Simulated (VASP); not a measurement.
# N2 in VASP: notebook

N2 is run at these levels: PBE0; tasks: single point, relaxation of the atoms.

Program: VASP 6.6.1. These are calculated values, not measurements. Logs are shortened: lines on timing, memory, paths and dates and some standing lists are left out, and cuts for length are marked.

**1. The cell of the first run**

The cell holds a molecule in a box, 2 atoms: a = 12.000 Å, b = 12.500 Å, c = 13.000 Å, α = 90.00°, β = 90.00°, γ = 90.00°.

**2. Single point, PBE0**

The input, POSCAR:

```
N
1.0
   12.0000000000      0.0000000000      0.0000000000
    0.0000000000     12.5000000000      0.0000000000
    0.0000000000      0.0000000000     13.0000000000
N
2
Direct
    0.4500000000      0.4700000000      0.4581303320
    0.4500000000      0.4700000000      0.5418696680
```

The input, INCAR.step1:

```
ALGO     = Normal         # electronic algorithm
EDIFF    = 1E-5           # SCF threshold, eV
ENCUT    = 520            # plane-wave cutoff, eV
GGA      = PE             # functional
ISIF     = 2              # what is computed and relaxed
ISMEAR   = 0              # smearing method
LASPH    = True           # aspherical terms in the spheres
LREAL    = False          # projectors in reciprocal space
LUSENCCL = False        
LWAVE    = True           # write WAVECAR
NBANDS   = 12             # bands
NELM     = 60             # most SCF steps
PREC     = Accurate       # precision mode
SIGMA    = 0.01           # smearing width, eV
```

The input, INCAR.step2:

```
AEXX     = 0.25           # exact-exchange fraction
ALGO     = Normal         # electronic algorithm
EDIFF    = 1E-7           # SCF threshold, eV
ENCUT    = 520            # plane-wave cutoff, eV
GGA      = PE             # functional
ISIF     = 2              # what is computed and relaxed
ISMEAR   = 0              # smearing method
ISTART   = 1            
LASPH    = True           # aspherical terms in the spheres
LCHARG   = True           # write CHGCAR
LELF     = True           # ELF
LHFCALC  = True           # exact exchange
LREAL    = False          # projectors in reciprocal space
LUSENCCL = False        
LVHAR    = True         
LWAVE    = False          # write WAVECAR
NBANDS   = 12             # bands
NELM     = 60             # most SCF steps
PREC     = Accurate       # precision mode
PRECFOCK = Normal       
SIGMA    = 0.01           # smearing width, eV
```

The input, KPOINTS:

```
k-points
0
Gamma
  1 1 1
```

Potentials or basis: VASP PAW PBE potentials, release 64 (N).

On the command line:

```
> cat potpaw_PBE.64/N/POTCAR > POTCAR
> cp INCAR.step1 INCAR
> mpirun -np 1 vasp_gam > vasp.out
> cp INCAR.step2 INCAR
> mpirun -np 1 vasp_gam > vasp.out
```

OUTCAR:

```text
AEXX = 0.25
   EDIFF = 1E-7
   ENCUT = 520
   GGA = PE
   ISIF = 2
   ISMEAR = 0
   ISTART = 1
   LASPH = True
   LHFCALC = True
   LREAL = False
   NELM = 60
   PREC = Accurate
   PRECFOCK = Normal

 ion  position               nearest neighbor table
   1  0.450  0.470  0.458-   2 1.09
   2  0.450  0.470  0.542-   1 1.09

  LATTYP: Found a simple orthorhombic cell.
 ALAT       =    12.0000000000
 B/A-ratio  =     1.0416666667
 C/A-ratio  =     1.0833333333

  Lattice vectors:

 A1 = (  12.0000000000,   0.0000000000,   0.0000000000)
 A2 = (   0.0000000000,  12.5000000000,   0.0000000000)
 A3 = (   0.0000000000,   0.0000000000,  13.0000000000)

Analysis of symmetry for initial positions (statically):
=====================================================================
 Subroutine PRICEL returns:
 Original cell was already a primitive cell.

 Routine SETGRP: Setting up the symmetry group for a
 simple orthorhombic supercell.

 Subroutine GETGRP returns: Found  8 space group operations
 (whereof  2 operations were pure point group operations)
 out of a pool of  8 trial point group operations.

The static configuration has the point symmetry C_1h.
 The point group associated with its full space group is D_2h.

Analysis of symmetry for dynamics (positions and initial velocities):
=====================================================================
 Subroutine PRICEL returns:
 Original cell was already a primitive cell.

 Routine SETGRP: Setting up the symmetry group for a
 simple orthorhombic supercell.

 Subroutine GETGRP returns: Found  8 space group operations
 (whereof  2 operations were pure point group operations)
 out of a pool of  8 trial point group operations.

The dynamic configuration has the point symmetry C_1h.
 The point group associated with its full space group is D_2h.

 Subroutine INISYM returns: Found  8 space group operations
 (whereof  2 operations are pure point group operations),
 and found     1 'primitive' translations

----------------------------------------------------------------------------------------

                                     Primitive cell

  volume of cell :    1950.0000

  direct lattice vectors                    reciprocal lattice vectors
    12.000000000  0.000000000  0.000000000     0.083333333  0.000000000  0.000000000
     0.000000000 12.500000000  0.000000000     0.000000000  0.080000000  0.000000000
     0.000000000  0.000000000 13.000000000     0.000000000  0.000000000  0.076923077

  length of vectors
    12.000000000 12.500000000 13.000000000     0.083333333  0.080000000  0.076923077

  position of ions in fractional coordinates (direct lattice)
     0.450000000  0.470000000  0.458130332
     0.450000000  0.470000000  0.541869668

  ion indices of the primitive-cell ions
   primitive index   ion index
                 1           1
                 2           2

----------------------------------------------------------------------------------------

 KPOINTS: k-points

Automatic generation of k-mesh.
 Grid dimensions read from file:
 generate k-points for:    1    1    1

 Generating k-lattice:

  Cartesian coordinates                     Fractional coordinates (reciprocal lattice)
     0.083333333  0.000000000  0.000000000     1.000000000  0.000000000  0.000000000
     0.000000000  0.080000000  0.000000000     0.000000000  1.000000000  0.000000000
     0.000000000  0.000000000  0.076923077     0.000000000  0.000000000  1.000000000

  Length of vectors
     0.083333333  0.080000000  0.076923077

  Shift w.r.t. Gamma in fractional coordinates (k-lattice)
     0.000000000  0.000000000  0.000000000

 Subroutine IBZKPT returns following result:
 ===========================================

 Found      1 irreducible k-points:

 Following reciprocal coordinates:
            Coordinates               Weight
  0.000000  0.000000  0.000000      1.000000
   k-points           NKPTS =      1   k-points in BZ     NKDIM =      1   number of bands    NBANDS=     12
   number of dos      NEDOS =    301   number of ions     NIONS =      2
   total plane-waves  NPLWV = 846720
   dimension x,y,z NGX =    90 NGY =   96 NGZ =   98
   dimension x,y,z NGXF=   180 NGYF=  192 NGZF=  196
   ions per type =               2
   NGX,Y,Z   is equivalent  to a cutoff of  12.47, 12.77, 12.53 a.u.
   NGXF,Y,Z  is equivalent  to a cutoff of  24.94, 25.54, 25.06 a.u.
 SYSTEM =  unknown system
   PREC   = accura    normal or accurate (medium, high low for compatibility)
   ISTART =      1    job   : 0-new  1-cont  2-samecut
   ICHARG =      0    charge: 1-file 2-atom 10-const
   ISPIN  =      1    spin polarized calculation?
   LNONCOLLINEAR =      F non collinear calculations
   LSORBIT =      F    spin-orbit coupling
   LASPH  =      T    aspherical Exc in radial PAW
   ENCUT  =  520.0 eV  38.22 Ry    6.18 a.u.  22.31 23.24 24.17*2*pi/ulx,y,z
   NELM   =     60;   NELMIN=  2; NELMDL=  0     # of ELM steps
   EDIFF  = 0.1E-06   stopping-criterion for ELM
   LREAL  =      F    real-space projection
   EDIFFG = 0.1E-05   stopping-criterion for IOM
   NSW    =      0    number of steps for IOM
   IBRION =     -1    ionic relax: 0-MD 1-quasi-New 2-CG
   NFREE  =      0    steps in history (QN), initial steepest desc. (CG)
   ISIF   =      2    stress and relaxation
   ISYM   =      3    0-nonsym 1-usesym 2-fastsym
   POTIM  = 0.5000    time-step for ionic-motion
   TEBEG  =    0.0;   TEEND  =   0.0 temperature during run
   PSTRESS=    0.0 pullay stress
   NELECT =      10.0000    total number of electrons
   NUPDOWN=      -1.0000    fix difference up-down
   EMIN   =  10.00;   EMAX   =-10.00  energy-range for DOS
   EFERMI =   0.00;   METHOD = LEGACY
   ISMEAR =     0;   SIGMA  =   0.01  broadening in eV -4-tet -1-fermi 0-gaus
   EFERMI_NEDOS =   21; number of points for ismear=-14 and -15
   IALGO  =     38    algorithm
   IMIX   =      1    mixing-type and parameters
     AMIX     =   0.40;   BMIX     =  1.00
     AMIX_MAG =   1.60;   BMIX_MAG =  1.00
  volume/ion in A,a.u.               =     975.00      6579.62
  Fermi-wavevector in a.u.,A,eV,Ry     =   0.282312  0.533493  1.084388  0.079700
  Thomas-Fermi vector in A             =   1.132971
   LORBIT       =      0    0 simple, 1 ext, 2 COOP (PROOUT), +10 PAW based schemes
   GGA     = PE    functional components
   LHFCALC =     T    Hartree Fock is set to
   PRECFOCK=normal    Normal, Fast or Accurate (Low or Medium for compatibility)
   ENCUT4O =  -1.0   cutoff for four orbital integrals eV
   NKREDX  =     1    reduce k-point grid by
   NKREDY  =     1    reduce k-point grid by
   NKREDZ  =     1    reduce k-point grid by
   AEXX    =    0.2500 exact exchange contribution
   HFSCREEN=    0.0000 screening length (either q_TF or 0.3 A-1)
   HFSCREENC=   0.0000 screening length for correlation (either q_TF or 0.3 A-1)
   ENCUTFOCK=  -1.0 apply spherical cutoff to Coloumb kernel
   IVDW    =     0    specifies the selected vdW correction
   LEPSILON=     F    determine dielectric tensor
   LRPA    =     F    only Hartree local field effects (RPA)
 non-spin polarized calculation
 Gauss-broadening in eV      SIGMA  =   0.01
  energy-cutoff  :      520.00
  volume of cell :     1950.00
 maximum number of plane-waves:     26244
 NGX is ok and might be reduce to    90
  NGX = 70; NGY = 70; NGZ = 80

 number of electron       9.9999998 magnetization

 Free energy of the ion-electron system (eV)
  ---------------------------------------------------
  ext. energy  EPLUGINS =         0.00000000
  ---------------------------------------------------
  free energy    TOTEN  =       -21.67399308 eV

  energy without entropy =      -21.67399308  energy(sigma->0) =      -21.67399308

 E-fermi : -11.9995     XC(G=0):  -0.2473

 val. band max:      -12.0852678405   @ k =   0.0000   0.0000   0.0000
 cond. band min:      -0.4579271140   @ k =   0.0000   0.0000   0.0000
 fundamental gap:     11.6273407265
 Fermi energy:       -11.9995126078

 k-point     1 :       0.0000    0.0000    0.0000
  band No.  band energies     occupation
      1     -31.7399      2.00000
      2     -15.4750      2.00000
      3     -13.2459      2.00000
      4     -13.2458      2.00000
      5     -12.0853      2.00000
      6      -0.4579      0.00000
      7      -0.4575      0.00000
      8      -0.0357      0.00000
      9       0.8231      0.00000
     10       0.8266      0.00000
     11       0.8739      0.00000
     12       0.9654      0.00000

------------------------ aborting loop because EDIFF is reached ----------------------------------------

  FORCE on cell =-STRESS in cart. coord.  units (eV):
  Direction    XX          YY          ZZ          XY          YZ          ZX
  --------------------------------------------------------------------------------------
  -------------------------------------------------------------------------------------
  Total       -0.0922766     -0.0919766      2.5223442      0.0000000      0.0000000      0.0000000
  in kB       -0.0758172     -0.0755707      2.0724321      0.0000000      0.0000000      0.0000000
  external PRESSURE =       0.6403481 kB  Pullay stress =       0.0000000 kB

 VOLUME and BASIS-vectors are now :
 -----------------------------------------------------------------------------
  energy-cutoff  :      520.00
  volume of cell :     1950.00
      direct lattice vectors                 reciprocal lattice vectors
    12.000000000  0.000000000  0.000000000     0.083333333  0.000000000  0.000000000
     0.000000000 12.500000000  0.000000000     0.000000000  0.080000000  0.000000000
     0.000000000  0.000000000 13.000000000     0.000000000  0.000000000  0.076923077

 POSITION                                       TOTAL-FORCE (eV/Angst)
 -----------------------------------------------------------------------------------
      5.40000      5.87500      5.95569         0.000000      0.000000     -2.448838
      5.40000      5.87500      7.04431         0.000000      0.000000      2.448838
 -----------------------------------------------------------------------------------
    total drift:                               -0.000000      0.000000     -0.000000

  FREE ENERGIE OF THE ION-ELECTRON SYSTEM (eV)
  ---------------------------------------------------
  free  energy   TOTEN  =       -21.6739930775 eV

  energy  without entropy=      -21.6739930775  energy(sigma->0) =      -21.67399308
```

Run time: 91 s. Hardware: 1 × NVIDIA H100 80GB with 1 thread of AMD EPYC 7R13 (Zen 3), shared host; peak memory 1.8 GiB.

Results:

```yaml
Free_energy: -21.6740 eV
Largest_force: 2.449 eV/Å
Gap_between_the_frontier_levels: 11.63 eV
```

Forces in eV/Å, atoms in the order of the input:
```
N    0.000  0.000 -2.449
N    0.000  0.000  2.449
```

Caveat: the standard files for N, O and F lose accuracy on very short bonds; the PAW data sets were made with another functional, which shifts forces and pressure a little.

[end of part 1 of 2]
